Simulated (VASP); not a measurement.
## Quasiparticle energies of TiO2 (Rutile) in VASP

Aim: the quasiparticle gap of TiO2 (Rutile), and what it costs to get it. The cell is of the rutile type, one of the forms listed for this formula. The start is a cell from a database of measured crystal structures.

Main program and level: VASP 6.6.1; PBE, no spin polarisation; plane waves and PAW (Ti_sv_GW, O_GW), in the first sound run; inputs show where later runs differ.

### 1. The structure

It takes space group P4_2/mnm (No. 136, tetragonal). The conventional cell has a = 4.592 Å, b = 4.592 Å, c = 2.957 Å, α = 90.00°, β = 90.00°, γ = 90.00°. Nearest to Ti lie 6 O at 1.95 to 1.98 Å. Nearest to O lie 3 Ti at 1.95 to 1.98 Å. Farther neighbours and most contacts between anions are not listed.

Structure file:

```cif
data_structure
_symmetry_space_group_name_H-M 'P4_2/mnm'
_symmetry_Int_Tables_number 136
_cell_length_a 4.5922
_cell_length_b 4.5922
_cell_length_c 2.9574
_cell_angle_alpha 90.000
_cell_angle_beta 90.000
_cell_angle_gamma 90.000
_cell_volume 62.37
loop_
_atom_site_label
_atom_site_type_symbol
_atom_site_symmetry_multiplicity
_atom_site_Wyckoff_symbol
_atom_site_fract_x
_atom_site_fract_y
_atom_site_fract_z
_atom_site_occupancy
Ti1 Ti 2 a 0.50000 0.50000 0.50000 1
O1 O 4 f 0.80496 0.19504 0.50000 1
```

### 2. Empty bands

ALGO = Exact makes the empty bands from the converged ground state in one step. LOPTICS writes the k-derivatives of the orbitals (WAVEDER), which give the long-wavelength limit of the screening.

File INCAR:

```
SYSTEM = TiO2
PREC = Accurate
ENCUT = 440
ISMEAR = 0
SIGMA = 0.01
LREAL = .FALSE.
GGA = PE
NBANDS = 64
LASPH = .TRUE.
ALGO = Exact
NELM = 1
LWAVE = .TRUE.
LCHARG = .FALSE.
LOPTICS = .TRUE.
NEDOS = 1000
CSHIFT = 0.1
```

File POSCAR:

```
TiO2
1.0
    4.5922000000      0.0000000000      0.0000000000
    0.0000000000      4.5922000000      0.0000000000
    0.0000000000      0.0000000000      2.9574000000
Ti O
2 4
Direct
    0.5000000000      0.5000000000      0.5000000000
    0.0000000000      0.0000000000      0.0000000000
    0.8049600000      0.1950400000      0.5000000000
    0.6950400000      0.6950400000      0.0000000000
    0.1950400000      0.8049600000      0.5000000000
    0.3049600000      0.3049600000      0.0000000000
```

File KPOINTS:

```
Automatic mesh
0
Gamma
4 4 4
0 0 0
```

The projector-augmented-wave data sets are Ti_sv_GW and O_GW (PBE family, release 64).

Command:

```sh
> mpirun -np 8 vasp_std
```

Log:

```text
[banner, memory and clock lines left out]
running    8 mpi-ranks, on    1 nodes
 distrk:  each k-point on    8 cores,    1 groups
 distr:  one band on    1 cores,    8 groups

 POSCAR found type information on POSCAR TiO
 POSCAR found :  2 types and       6 ions
|                                                                             |
|           W    W    AA    RRRRR   N    N  II  N    N   GGGG   !!!           |
|           W    W   A  A   R    R  NN   N  II  NN   N  G    G  !!!           |
|           W    W  A    A  R    R  N N  N  II  N N  N  G       !!!           |
|           W WW W  AAAAAA  RRRRR   N  N N  II  N  N N  G  GGG   !            |
|           WW  WW  A    A  R   R   N   NN  II  N   NN  G    G                |
|           W    W  A    A  R    R  N    N  II  N    N   GGGG   !!!           |
|                                                                             |
|     For optimal performance we recommend to set                             |
|       NCORE = 2 up to number-of-cores-per-socket                            |
|     NCORE specifies how many cores store one orbital (NPAR=cpu/NCORE).      |
|     This setting can greatly improve the performance of VASP for DFT.       |
|     The default, NCORE=1 might be grossly inefficient on modern             |
|     multi-core architectures or massively parallel machines. Do your        |
|     Unfortunately you need to use the default for GW and RPA                |
|     calculations (for HF NCORE is supported but not extensively tested      |
|     yet).                                                                   |
|                                                                             |

 LDA part: xc-table for (Slater+PW92), standard interpolation
 found WAVECAR, reading the header
  number of bands has changed, file:    30 present:    64
  trying to continue reading WAVECAR, but it might fail
 POSCAR, INCAR and KPOINTS ok, starting setup
 FFT: planning ... GRIDC
 FFT: planning ... GRID_SOFT
 FFT: planning ... GRID
 reading WAVECAR
 random initialization beyond band           30
 the WAVECAR file was read successfully
 initial charge from wavefunction
 entering main loop
       N       E                     dE             d eps       ncg     rms          rms(c)
DIA:   1    -0.582075834723E+02   -0.58208E+02    0.00000E+00     0   0.000E+00
   1 F= -.58207583E+02 E0= -.58207583E+02  d E =-.526044E-13
 writing wavefunctions
 optical routines
 imaginary and real dielectric function
 recalculating local potential from charge density
 direction            1
 direction            2
 direction            3
```

It took 38 s on 8 MPI ranks of AMD EPYC 7R43, shared host; peak memory 1.7 GiB; 3.9 min of CPU time.

The logs omit lines about the potential files and the build; timing stands in the text.

From OUTCAR (step 2):

```text
ion  position               nearest neighbor table
   1  0.500  0.500  0.500-   4 1.95   6 1.95   4 1.95   6 1.95   5 1.98   3 1.98
   2  0.000  0.000  0.000-   3 1.95   5 1.95   3 1.95   5 1.95   4 1.98   6 1.98
   3  0.805  0.195  0.500-   2 1.95   2 1.95   1 1.98
   4  0.695  0.695  0.000-   1 1.95   1 1.95   2 1.98
   5  0.195  0.805  0.500-   2 1.95   2 1.95   1 1.98
   6  0.305  0.305  0.000-   1 1.95   1 1.95   2 1.98

  LATTYP: Found a simple tetragonal cell.
 ALAT       =     4.5922000000
 C/A-ratio  =     0.6440050520

 Subroutine GETGRP returns: Found 16 space group operations
 (whereof  8 operations were pure point group operations)

The static configuration has the point symmetry D_2h.
 The point group associated with its full space group is D_4h.

 Found     18 irreducible k-points:

   k-points           NKPTS =     18   k-points in BZ     NKDIM =     18   number of bands    NBANDS=     64

   dimension x,y,z NGX =    32 NGY =   32 NGZ =   20
   dimension x,y,z NGXF=    64 NGYF=   64 NGZF=   40

   ENCUT  =  440.0 eV  32.34 Ry    5.69 a.u.   7.85  7.85  5.06*2*pi/ulx,y,z

   NELECT =      48.0000    total number of electrons

 k-points in reciprocal lattice and weights: Automatic mesh
   0.00000000  0.00000000  0.00000000       0.016
   0.25000000  0.00000000  0.00000000       0.062
   0.50000000  0.00000000  0.00000000       0.031
   0.25000000  0.25000000  0.00000000       0.062
   0.50000000  0.25000000  0.00000000       0.062
   0.50000000  0.50000000  0.00000000       0.016
   0.00000000  0.00000000  0.25000000       0.031
   0.25000000  0.00000000  0.25000000       0.125
   0.50000000  0.00000000  0.25000000       0.062
[...]
0.50000000  0.25000000  0.50000000       0.062
   0.50000000  0.50000000  0.50000000       0.016

 average (electrostatic) potential at core
       1 -99.2927       2 -99.2927       3 -69.3330       4 -69.3330       5 -69.3330
       6 -69.3330

 E-fermi :   4.8881

 k-point     1 :       0.0000    0.0000    0.0000
  band No.  band energies     occupation
    ...
     20       2.8606      2.00000
     21       4.1372      2.00000
     22       4.3940      2.00000
     23       4.3940      2.00000
     24       4.8420      2.00000
     25       6.7222      0.00000
     26       7.0306      0.00000
     27       7.2580      0.00000
     28       7.3492      0.00000
     29       7.3492      0.00000
    ...

 k-point     2 :       0.2500    0.0000    0.0000
  band No.  band energies     occupation
    ...
     20       2.9046      2.00000
     21       3.4081      2.00000
     22       3.7779      2.00000
     23       4.0197      2.00000
     24       4.6079      2.00000
     25       7.0209      0.00000
     26       7.3540      0.00000
     27       7.5749      0.00000
     28       7.6446      0.00000
     29       7.6617      0.00000
    ...

 k-point     3 :       0.5000    0.0000    0.0000
  band No.  band energies     occupation
    ...
     20       1.7979      2.00000
     21       3.1989      2.00000
     22       3.1989      2.00000
     23       4.0943      2.00000
     24       4.0943      2.00000
     25       7.3985      0.00000
     26       7.3985      0.00000
     27       7.8704      0.00000
     28       7.8704      0.00000
     29       8.4181      0.00000
    ...

  Total        0.5018782      0.5018782      0.3815832      0.0000000      0.0000000      0.0000000
  in kB       12.8930962     12.8930962      9.8027556      0.0000000      0.0000000      0.0000000
  external PRESSURE =      11.8629826 kB  Pullay stress =       0.0000000 kB

  energy-cutoff  :      440.00
  volume of cell :       62.37
      direct lattice vectors                 reciprocal lattice vectors
     4.592200000  0.000000000  0.000000000     0.217760550  0.000000000  0.000000000
     0.000000000  4.592200000  0.000000000     0.000000000  0.217760550  0.000000000
     0.000000000  0.000000000  2.957400000     0.000000000  0.000000000  0.338134848

 POSITION                                       TOTAL-FORCE (eV/Angst)
 -----------------------------------------------------------------------------------
      2.29610      2.29610      1.47870         0.000000     -0.000000      0.000000
      0.00000      0.00000      0.00000         0.000000     -0.000000      0.000000
      3.69654      0.89566      1.47870        -0.071695      0.071695      0.000000
      3.19176      3.19176      0.00000         0.071695      0.071695      0.000000
      0.89566      3.69654      1.47870         0.071695     -0.071695     -0.000000
      1.40044      1.40044      0.00000        -0.071695     -0.071695     -0.000000
 -----------------------------------------------------------------------------------
    total drift:                                0.000000     -0.000000     -0.000000

  FREE ENERGIE OF THE ION-ELECTRON SYSTEM (eV)
  ---------------------------------------------------
  free  energy   TOTEN  =       -58.2075834723 eV

  energy  without entropy=      -58.2075834723  energy(sigma->0) =      -58.20758347

 plasma frequency squared (from intraband transitions) (eV^2)
  --------------------------------------------------------------------------------------
       0.000       0.000       0.000
       0.000       0.000       0.000
       0.000       0.000       0.000

[... 3 further parts left out ...]
```

The gap is read on the k-mesh alone, so it is an upper bound where the band edges lie off the mesh.

A gap read on the k-mesh alone can miss the band edges.

Numbers from this step:

```yaml
gap_on_the_k_mesh: 1.880 eV
least_direct_gap_on_the_k_mesh: 1.880 eV
```

WAVECAR now holds 64 bands for 48 electrons. Its independent-particle dielectric tensor has xx, yy, zz = 7.6, 7.6, 9.4 on this mesh, which isn't tested for convergence in mesh or bands and lacks local fields.

(Part 1 of 5 ends here.)

[Lines on the potential files, build, host, timing and source positions are cut from VASP's logs without a mark.]

[Logs are printed without paths, hosts, clocks, repeated set-up lines and the standing remarks that a program may print on its own settings, such as how far it seeks lower states.]

[Hosts, paths, dates, database ids (printed as entryN), source tags and the programs' standing remarks are cut or masked in the printed files.]

[Pressures printed for these runs are not shown converged in the cutoff: they can be off by several GPa and have the wrong sign.]

[In band tables of VASP the shares of atoms and orbitals are scaled to a sum of 1 inside the atoms' spheres.]
